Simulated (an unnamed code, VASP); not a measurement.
**Cross-check of NbC (NbC strained to the junction's net) between VASP and the unnamed code**

One calculation is typed for both programs; each brings its own data sets. How far apart do they land? The cell is generated by rule, not measured, and may not be a known phase. The structure shown is the end of the unnamed-code relaxation below.

Calculated with the unnamed code; plane waves, with VASP 6.6.1 beside it; PBE.

### Step 1. The starting structure

The structure is trigonal, space group R-3m (No. 166). The conventional cell has a = 3.106 Å, b = 3.106 Å, c = 7.885 Å, α = 90.00°, β = 90.00°, γ = 120.00°. Nearest to Nb lie 6 C at 2.22 Å. Nearest to C lie 6 Nb at 2.22 Å. Farther neighbours are not listed.

### Step 2. The unnamed code: relaxation, PBE

The unnamed code runs on its default PAW (the set named soft_2) files.

This run makes the geometry at which the two programs are then compared.

input.yaml reads:

```yaml
crystal:
  lattice:
    - [3.106, 0.0, 0.0]
    - [-1.553, 2.6898749042, 0.0]
    - [0.0, 0.0, 7.9245080791]
  atoms:
    - { symbol: Nb, position: [0.0, 0.0, 0.0] }
    - { symbol: C, position: [0.3333333333, 0.6666666667, 0.1666666667] }
    - { symbol: Nb, position: [0.6666666667, 0.3333333333, 0.3333333333] }
    - { symbol: C, position: [0.0, 0.0, 0.5] }
    - { symbol: Nb, position: [0.3333333333, 0.6666666667, 0.6666666667] }
    - { symbol: C, position: [0.6666666667, 0.3333333333, 0.8333333333] }
kpoints:
  mp_grid: { grid: [12, 12, 4] }
scf:
  occupations: { method: fermi_dirac, width: 0.1 }
  max_iter: 150
hamiltonian:
  xc: pbe
relax:
  f_tol: 0.01
  max_steps: 40
  cell: { fix: [a, b, angles] }
```

Launch:

```
> dft run input.yaml --threads 4 --pin off --max-ram 10240MiB --backend cpu --events-out ev --progress --plain --runs-dir out
```

Numbers of over 12 decimals in the logs are rounded to 6 here.

What it wrote:

```text
Engine: dft, aarch64-unknown-linux-gnu
Pseudopotentials: kind: paw
Pseudopotential: Nb, paw, valence charge 13, recommended cutoff 420 eV (normal), Nb.paw
Pseudopotential: C, paw, valence charge 4, recommended cutoff 420 eV (normal), C.paw
Functional definition: PBE
  parameter kappa = 0.804
  parameter beta = 0.066725
  exchange = pbe_x(kappa = kappa, mu = beta*pi^2/3)
  correlation = pbe_c(beta = beta)
Crystal: 6 atoms, lattice volume = 66.207 Å³
Basis set: ecut = 420 eV, 1275 PW (Γ), exchange–correlation on 48×48×108 points (8 copies of the dense FFT grid, shifted against one another)
Bands: 32, of which v1, the nominal top of the filled ones, is band 26 counted from 1 (25 counted from 0)
Symmetry: 36 space group operations
Space group: R-3m (ITA 166), of the structure as read, at distance tolerance 4.0e-5 Å
k-points: 69 of 576
Non-local potential: Nb, projectors of the file, l = 0: 3, l = 1: 2, l = 2: 2, l = 3: 1
Non-local potential: C, projectors of the file, l = 0: 2, l = 1: 2, l = 2: 1
PAW form: soft (Blöchl's): semilocal exchange-correlation on the pseudo side does not see the compensation charge
PAW one-centre angular grid: Nb, 590 points (default); XC on 64 Gauss nodes
PAW one-centre angular grid: C, 110 points (default); XC on 64 Gauss nodes
Initial density: superposition of atomic densities (neutral atoms: chi_scale 0, normalization atom), corrected by the library's trained network
Initial wavefunctions: pseudopotential atomic-orbital guess
Functional: x = pbe(κ = 0.804, μ = 0.219515), c = pbe(β = 0.066725)
SCF iter   1: F=—  HF=-14412.871417 eV  |F-HF|=—  |Δ(HF+E_count)|=         —  Δρ=3.96e-3  dr2=1.28e-2  ethr=1.77e-3  ⟨swp⟩=5.0  Hψ=8866  notcnv=0
preconditioner: auto → Kerker (q_TF=auto, 2.612 Å⁻¹)  [metal: Δε(μ)=0.009 eV  Ē_g=7.614 eV  σ=0.100 eV  W_gap=0.02  n_scr=24 (ndim 8)  ℏωp=23.7 eV  f_vac=0.000  D(μ)=2.38/eV (n_scr^D=24)]
SCF iter   2: F=—  HF=-14412.867899 eV  |F-HF|=—  |Δ(HF+E_count)|=   3.52e-3  Δρ=1.09e-3  dr2=4.87e-4  ethr=2.51e-5  ⟨swp⟩=2.1  Hψ=3397  notcnv=0
SCF iter   3: F=—  HF=-14412.867989 eV  |F-HF|=—  |Δ(HF+E_count)|=   8.99e-5  Δρ=5.07e-4  dr2=7.05e-5  ethr=9.56e-7  ⟨swp⟩=2.0  Hψ=2856  notcnv=0
SCF iter   4: F=—  HF=-14412.868098 eV  |F-HF|=—  |Δ(HF+E_count)|=   1.09e-4  Δρ=6.65e-5  dr2=2.13e-6  ethr=1.38e-7  ⟨swp⟩=2.6  Hψ=3721  notcnv=0
iter 5 did not close the SCF: its close was put off for the readings that it lacked (scf_convergence_deferred on its scf_iter line)
SCF iter   5: F=-14412.868099 eV  HF=-14412.868099 eV  |F-HF|=8.99e-9  |Δ(HF+E_count)|=   8.82e-7  Δρ=1.23e-5  dr2=4.45e-8  ethr=4.17e-9  ⟨swp⟩=2.0  Hψ=3089  notcnv=0
SCF iter   6: F=-14412.868099 eV  HF=-14412.868099 eV  |F-HF|=8.46e-10  |Δ(HF+E_count)|=   1.38e-8  Δρ=2.01e-6  dr2=2.62e-9  ethr=8.72e-11  ⟨swp⟩=1.5  Hψ=6671  notcnv=0
SCF 1 converged in 6 iterations: F = -14412.868099 eV  dr2 = 2.62e-9
  greatest PAW one-centre occupation: 0.998 electrons in one spin orbital (limit 2), on the Nb atom at site 4 (counted from 0), in its partial waves of l = 0
relax step   1: F+E_penalty+E_count = -14412.86809889 eV  Δ(F+E_penalty+E_count) = +0.000e0 eV  max|allowed force component| = 5.997e-26 eV/Å  Δτ_max = 0.0000 Å  P = +7.015 GPa  Ω = 66.207 Å³  fix = [a, b, alpha, beta, gamma]  reactions: a +11.945, b +11.945 GPa  (6 SCF iters, dr2 threshold 1.00e-7 eV, accepted)
[...]
relax step   2: F+E_penalty+E_count = -14412.86974691 eV  Δ(F+E_penalty+E_count) = -1.648e-3 eV  max|allowed force component| = 2.386e-26 eV/Å  Δτ_max = 0.0000 Å  P = +10.177 GPa  Ω = 65.582 Å³  energy of the carried Pulay correction = +9.361e-4 eV  fix = [a, b, alpha, beta, gamma]  reactions: a +14.006, b +14.006 GPa  (5 SCF iters, dr2 threshold 6.00e-7 eV, accepted)
[...]
relax step   3: F+E_penalty+E_count = -14412.87157954 eV  Δ(F+E_penalty+E_count) = -1.833e-3 eV  max|allowed force component| = 1.051e-25 eV/Å  Δτ_max = 0.0000 Å  P = +8.673 GPa  Ω = 65.876 Å³  energy of the carried Pulay correction = +4.956e-4 eV  fix = [a, b, alpha, beta, gamma]  reactions: a +13.023, b +13.023 GPa  (4 SCF iters, dr2 threshold 6.00e-7 eV, accepted)
[...]
relax step   4: F+E_penalty+E_count = -14412.87112959 eV  Δ(F+E_penalty+E_count) = +4.499e-4 eV  max|allowed force component| = 3.586e-27 eV/Å  Δτ_max = 0.0000 Å  P = +8.665 GPa  Ω = 65.876 Å³  fix = [a, b, alpha, beta, gamma]  reactions: a +13.018, b +13.018 GPa  stress off target by 4.24e-2 GPa on what of the cell is left free  SCF on the basis re-selected at this cell (its energy is not comparable with the rows above)  (5 SCF iters)
basis re-selected at this cell: Δ(F+E_penalty+E_count) = +4.499e-4 eV, ΔP = -0.008 GPa vs the last step (what re-selecting the basis moved, of the pressure what is left beyond the Pulay correction that the steps carried, after the strain that the cell walked since its last selection, with what the two solves' SCF thresholds leave and, on support functions, any second-order correction that the steps lacked; it is no m [...]
SCF converged after 5 iterations
Free energy (F): -14412.871130 eV
Harris-Foulkes:  -14412.871130 eV  (|F-HF|=0.00e0)
Internal energy: -14412.795673 eV  (E = F + TS)
E sigma→0 (E₀):  -14412.833401 eV
Entropy (-TS):   -0.075457 eV (-12.576 meV/atom)
Fermi energy:    19.151046 eV
--- Per-component energies (eV) ---
  E_band       = -81.694765
  E_kinetic    = 1458.381450
  E_local      = -2071.047380  (includes V_loc(G=0)·N_el)
  E_nonlocal   = 431.844171
  E_hartree    = 631.532531
  E_xc         = -677.076778
  E_vxc        = -826.062617  (∫ρ·V_xc dr)
  E_paw        = -9514.307678  (= ΣΔE_a)
  E_vpaw       = -337.875526  (= ΣTr[D̂ρ^β])
  E_aug_tail   = 0.000041  (compensation charges beyond the density's cutoff)
  E_ewald      = -4672.122030
  E_smearing   = -0.075457  (= −TS)
  E_closure    = -0.000000  (closes the sum)
  Σ components = -14412.871130   (vs F -14412.871130, Δ=0.00e0)
--- Forces (eV/Å), atoms counted from 1 ---
  atom   1  Nb    -0.00000000     0.00000000    -0.00000000
  atom   2  C      0.00000000     0.00000000     0.00000000
  atom   3  Nb    -0.00000000    -0.00000000     0.00000000
  atom   4  C      0.00000000     0.00000000     0.00000000
  atom   5  Nb     0.00000000     0.00000000     0.00000000
  atom   6  C      0.00000000     0.00000000    -0.00000000
  max |Σ_I F_I| component: 4.28e-27 eV/Å
--- Stress (GPa, compression-positive) ---
       13.018455       0.000000      -0.000000
        0.000000      13.018455      -0.000000
       -0.000000      -0.000000      -0.042364
  P = ⅓ Tr σ = 8.6648 GPa (86.648 kbar)
--- Relaxed structure (3 steps of the walk, 3 accepted, 1 SCFs on fresh bases) ---
  F+E_penalty+E_count = -14412.87112959 eV   max|allowed force component| = 3.586e-27 eV/Å   (the final SCF, on the basis selected at the relaxed cell)
  cell:  # Å, volume = 65.8757 Å³
    - [3.106000, 0, 0]
    - [-1.553000, 2.689875, 0]
    - [0, 0, 7.884815]
  atoms:
    - { symbol: Nb, position: [0, 0, 0] }
    - { symbol: C, position: [0.333333, 0.666667, 0.166667] }
    - { symbol: Nb, position: [0.666667, 0.333333, 0.333333] }
    - { symbol: C, position: [0, 0, 0.500000] }
    - { symbol: Nb, position: [0.333333, 0.666667, 0.666667] }
    - { symbol: C, position: [0.666667, 0.333333, 0.833333] }
```

Wall time 7.4 s (4 threads of Arm Neoverse V1, shared host); peak memory 0.45 GiB.

The column dr2 measures how far the density is from self-consistency, as an energy; F and HF (Harris–Foulkes) agree once it is small.

### Step 3. VASP: single point, PBE

The same cell, functional, mesh and smearing now go to VASP, with its own data sets.

Lines of VASP's logs that name or quote its potential files are left out.

INCAR reads:

```
ALGO = Normal ; EDIFF = 1E-6
ENCUT = 520 ; GGA = PE
ISIF = 2 ; ISMEAR = -1
LASPH = True ; LCHARG = True
LELF = True ; LREAL = False
LVHAR = True ; LWAVE = False
NBANDS = 34 ; NELM = 60
PREC = Accurate ; SIGMA = 0.1
```

POSCAR reads:

```
NbC
1.0
    3.1060000000      0.0000000000      0.0000000000
   -1.5530000000      2.6898749042      0.0000000000
    0.0000000000      0.0000000000      7.8848153285
Nb C
3 3
Direct
    0.0000000000      0.0000000000      0.0000000000
    0.6666666667      0.3333333333      0.3333333333
    0.3333333333      0.6666666667      0.6666666667
    0.3333333333      0.6666666667      0.1666666667
    0.0000000000      0.0000000000      0.5000000000
    0.6666666667      0.3333333333      0.8333333333
```

KPOINTS reads:

```
k-points
0
Gamma
  12 12 4
```

Potentials, in the order of the species: Nb_sv and C (PBE family, release 64).

Launch:

```
> mpirun -np 1 vasp_std > vasp.out
```

What it wrote:

```text
[banner, memory and clock lines left out]
POSCAR found type information on POSCAR NbC
 POSCAR found :  2 types and       6 ions
 LDA part: xc-table for (Slater+PW92), standard interpolation
 POSCAR, INCAR and KPOINTS ok, starting setup
 FFT: planning ... GRIDC
 FFT: planning ... GRID_SOFT
 FFT: planning ... GRID
 WAVECAR not read
 entering main loop
N       E                     dE             d eps       ncg     rms          rms(c)
DAV:   1     0.587155903285E+03    0.58716E+03   -0.27300E+04  4692   0.156E+03
DAV:   2    -0.234574864149E+02   -0.61061E+03   -0.59300E+03  5578   0.617E+02
DAV:   3    -0.701584089564E+02   -0.46701E+02   -0.45868E+02  8560   0.135E+02
DAV:   4    -0.727403291475E+02   -0.25819E+01   -0.25704E+01  7664   0.256E+01
DAV:   5    -0.728358580686E+02   -0.95529E-01   -0.95394E-01  7680   0.533E+00    0.229E+01
DAV:   6    -0.616659580330E+02    0.11170E+02   -0.63768E+01  6942   0.409E+01    0.675E+00
DAV:   7    -0.615505236213E+02    0.11543E+00   -0.41212E+00  8140   0.111E+01    0.396E+00
DAV:   8    -0.615606564815E+02   -0.10133E-01   -0.27161E-01  6824   0.278E+00    0.139E+00
DAV:   9    -0.615635475207E+02   -0.28910E-02   -0.66077E-02  8692   0.180E+00    0.512E-01
DAV:  10    -0.615632211399E+02    0.32638E-03   -0.81022E-03  7320   0.656E-01    0.184E-01
DAV:  11    -0.615633960115E+02   -0.17487E-03   -0.73028E-04  7032   0.253E-01    0.324E-02
DAV:  12    -0.615633934920E+02    0.25195E-05   -0.47846E-05  8006   0.374E-02    0.115E-02
DAV:  13    -0.615633902469E+02    0.32451E-05   -0.37854E-05  7590   0.464E-02    0.141E-02
DAV:  14    -0.615633891210E+02    0.11259E-05   -0.90932E-06  7060   0.250E-02    0.151E-03
DAV:  15    -0.615633892135E+02   -0.92486E-07   -0.19343E-07  4036   0.292E-03
   1 F= -.61563389E+02 E0= -.61525681E+02  d E =-.754165E-01
```

From OUTCAR (step 3):

```text
 ion  position               nearest neighbor table
   1  0.000  0.000  0.000-   4 2.22   6 2.22   6 2.22   4 2.22   6 2.22   4 2.22
   2  0.667  0.333  0.333-   4 2.22   4 2.22   4 2.22   5 2.22   5 2.22   5 2.22
   3  0.333  0.667  0.667-   6 2.22   6 2.22   6 2.22   5 2.22   5 2.22   5 2.22
   4  0.333  0.667  0.167-   2 2.22   2 2.22   2 2.22   1 2.22   1 2.22   1 2.22
   5  0.000  0.000  0.500-   2 2.22   3 2.22   2 2.22   3 2.22   2 2.22   3 2.22
   6  0.667  0.333  0.833-   3 2.22   3 2.22   3 2.22   1 2.22   1 2.22   1 2.22

   3 primitive cells build up your supercell.

   3 primitive cells build up your supercell.

----------------------------------------------------------------------------------------

  volume of cell :      21.9586

  direct lattice vectors                    reciprocal lattice vectors
     0.000000000 -1.793249936  2.628271776     0.000000000 -0.371764500  0.126826052
     1.553000000  0.896624968  2.628271777     0.321957502  0.185882250  0.126826052
    -1.553000000  0.896624968  2.628271776    -0.321957502  0.185882250  0.126826052

 Following reciprocal coordinates:
            Coordinates               Weight
  0.000000  0.000000  0.000000      1.000000
  0.083333  0.000000  0.000000      6.000000
  0.166667  0.000000  0.000000      6.000000
  0.250000  0.000000  0.000000      6.000000
  0.333333  0.000000  0.000000      6.000000
  0.416667  0.000000  0.000000      6.000000
  0.500000  0.000000  0.000000      3.000000
  0.083333  0.083333  0.000000      6.000000
[...]
32      16.1914      0.00000
     33      16.2627      0.00000
     34      18.0468      0.00000

 k-point    19 :       0.3333    0.3333    0.0000
  band No.  band energies     occupation
      1     -42.7625      2.00000
      2     -42.7625      2.00000
      3     -42.7625      2.00000
      4     -19.2028      2.00000
      5     -19.2028      2.00000
      6     -19.2028      2.00000
      7     -19.1595      2.00000
      8     -19.1595      2.00000
      9     -19.1595      2.00000
     10     -18.8038      2.00000
     11     -18.8038      2.00000
     12     -18.8038      2.00000
     13       1.8069      2.00000
     14       1.8069      2.00000
     15       1.8069      2.00000
     16       6.9484      2.00000
     17       6.9484      2.00000
     18       6.9484      2.00000
     19       8.4112      2.00000
     20       8.4112      2.00000
     21       8.4112      2.00000
     22       8.4880      2.00000
     23       8.4880      2.00000
     24       8.4880      2.00000
     25      13.7053      0.00032
     26      13.7053      0.00032
     27      13.7053      0.00032
     28      14.8296      0.00000
     29      14.8296      0.00000
     30      14.8296      0.00000
     31      16.1863      0.00000
     32      16.1863      0.00000
     33      16.1863      0.00000
     34      18.3845      0.00000

 k-point    20 :       0.0000    0.0000    0.2500
  band No.  band energies     occupation
      1     -42.9047      2.00000
      2     -42.8616      2.00000
      3     -42.8181      2.00000
      4     -19.4229      2.00000
      5     -19.0723      2.00000
      6     -18.7014      2.00000
      7     -18.6483      2.00000
      8     -18.6483      2.00000
      9     -18.6182      2.00000
     10     -18.6182      2.00000
     11     -18.5878      2.00000
     12     -18.5878      2.00000
     13      -0.5444      2.00000
     14       0.6924      2.00000
     15       2.4440      2.00000
     16       5.6812      2.00000
     17       7.9342      2.00000
     18       7.9854      2.00000
     19       7.9854      2.00000
     20       9.1077      2.00000
     21       9.1077      2.00000
     22      10.4527      2.00000
     23      11.1582      2.00000
     24      11.1582      2.00000
     25      12.1648      1.99746
     26      12.1648      1.99746
     27      12.8570      0.87305
     28      13.1482      0.08084
     29      13.1482      0.08084
     30      14.0116      0.00001
     31      14.5392      0.00000
     32      14.5392      0.00000
     33      14.5904      0.00000
     34      14.5904      0.00000

 k-point    21 :       0.0833    0.0000    0.2500
  band No.  band energies     occupation
      1     -42.8976      2.00000
      2     -42.8557      2.00000
      3     -42.8136      2.00000
      4     -19.4034      2.00000
      5     -19.0711      2.00000
      6     -18.7221      2.00000
      7     -18.7061      2.00000
      8     -18.6507      2.00000
      9     -18.6499      2.00000
     10     -18.6404      2.00000
     11     -18.6349      2.00000
     12     -18.5878      2.00000
     13      -0.3873      2.00000
     14       0.7692      2.00000
     15       2.3833      2.00000
     16       5.7652      2.00000
     17       7.7340      2.00000
     18       7.9812      2.00000
     19       8.1550      2.00000
     20       8.9104      2.00000
     21       9.4455      2.00000
     22      10.2769      2.00000
     23      10.5117      2.00000
     24      10.7237      2.00000
     25      11.8288      1.99991
     26      12.4360      1.96238
     27      12.4715      1.94675
     28      13.3911      0.00739
     29      13.7533      0.00020
     30      14.3206      0.00000
     31      14.4708      0.00000
     32      14.4817      0.00000
     33      14.6460      0.00000
     34      15.7385      0.00000

 [... further k-points ...]

------------------------ aborting loop because EDIFF is reached ----------------------------------------

  FORCE on cell =-STRESS in cart. coord.  units (eV):
  Direction    XX          YY          ZZ          XY          YZ          ZX
  --------------------------------------------------------------------------------------
  augment    60.41329    60.41330    60.11399     0.00001    -0.00000     0.00000
  -------------------------------------------------------------------------------------
  Total        5.1462542      5.1462542     -0.2271988      0.0000000      0.0000000      0.0000000
  in kB      125.1632285    125.1632285     -5.5257545      0.0000000      0.0000000      0.0000000
  external PRESSURE =      81.6002341 kB  Pullay stress =       0.0000000 kB

 VOLUME and BASIS-vectors are now :
 -----------------------------------------------------------------------------
  energy-cutoff  :      520.00
  volume of cell :       65.88
      direct lattice vectors                 reciprocal lattice vectors
     3.106000000  0.000000000  0.000000000     0.321957502  0.185882250  0.000000000
    -1.553000000  2.689874904  0.000000000     0.000000000  0.371764500  0.000000000
     0.000000000  0.000000000  7.884815329     0.000000000  0.000000000  0.126826052

 POSITION                                       TOTAL-FORCE (eV/Angst)
 -----------------------------------------------------------------------------------
      0.00000      0.00000      0.00000         0.000000     -0.000000     -0.000000
      1.55300      0.89662      2.62827         0.000000     -0.000000     -0.000000
     -0.00000      1.79325      5.25654        -0.000000      0.000000      0.000000
     -0.00000      1.79325      1.31414        -0.000000     -0.000000     -0.000000
      0.00000      0.00000      3.94241         0.000000     -0.000000     -0.000000
      1.55300      0.89662      6.57068        -0.000000     -0.000000     -0.000000
 -----------------------------------------------------------------------------------
    total drift:                                0.000000     -0.000000     -0.000000

  FREE ENERGIE OF THE ION-ELECTRON SYSTEM (eV)
  ---------------------------------------------------
  free  energy   TOTEN  =       -61.5633892135 eV

  energy  without entropy=      -61.4879727512  energy(sigma->0) =      -61.52568098

[... 3 further parts left out ...]
```

The run ends at a pressure of 8.16 GPa.

### Step 4. Differences

Known differences besides the potentials themselves: the cutoff is 420 eV in the unnamed code and 520 eV in VASP; the unnamed code's pressure holds a Pulay correction, VASP's none. Total energies have different zeros and are not compared.

Both answers:

```
      quantity  unnamed  VASP  difference
pressure (GPa)    8.66  8.16       +0.50
```

### Step 5. Outcome

| Property | Result |
| --- | --- |
| difference in pressure (single point, PBE) | 0.50 GPa |

**Reading.** The difference in pressure is 0.50 GPa (single point, PBE), within the 1 GPa picked in this series as the mark of a large difference. 1 further pair of this series is not shown here. How closely two codes agree says nothing of how well the functional describes the real material.

[Lines on the potential files, build, host, timing and source positions are cut from VASP's logs without a mark.]

[Logs are printed without paths, hosts, clocks, repeated set-up lines and the standing remarks that a program may print on its own settings, such as how far it seeks lower states.]

[Hosts, paths, dates, database ids (printed as entryN), source tags and the programs' standing remarks are cut or masked in the printed files.]

[VASP runs that did not converge can be left out without a line of their own.]
